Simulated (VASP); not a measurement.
Energy against volume of HgS (zinc blende). Level of theory: r2SCAN meta-GGA, VASP's PBE PAW potentials (set 64) (plane waves; VASP 6.6.1). Run with 520 eV cut-off, 11×11×11 Γ-centred mesh, first-order Methfessel-Paxton smearing of 0.10 eV, potentials Hg S.

```json
[
 {"V (Å³/atom)": "25.378", "E (eV/atom)": "-28.86631"},
 {"V (Å³/atom)": "26.162", "E (eV/atom)": "-28.87111"},
 {"V (Å³/atom)": "26.947", "E (eV/atom)": "-28.86730"},
 {"V (Å³/atom)": "27.732", "E (eV/atom)": "-28.85627"}
]
```

**Question.** Fit these four points and predict the energy of the run at 24.593 Å³/atom.

**Answer.** A cubic in V^(−2/3), the third-order Birch-Murnaghan form, passes through the four points with V0 = 26.18 Å³/atom and B0 = 58 GPa, and gives -28.8512 eV/atom there. The run gave -28.8513 eV/atom, -0.1 meV/atom from the fit; all five points give B0 = 58 GPa.

The compound is HgS in the zinc blende structure, metacinnabar; cinnabar is the stable form. It was relaxed first.
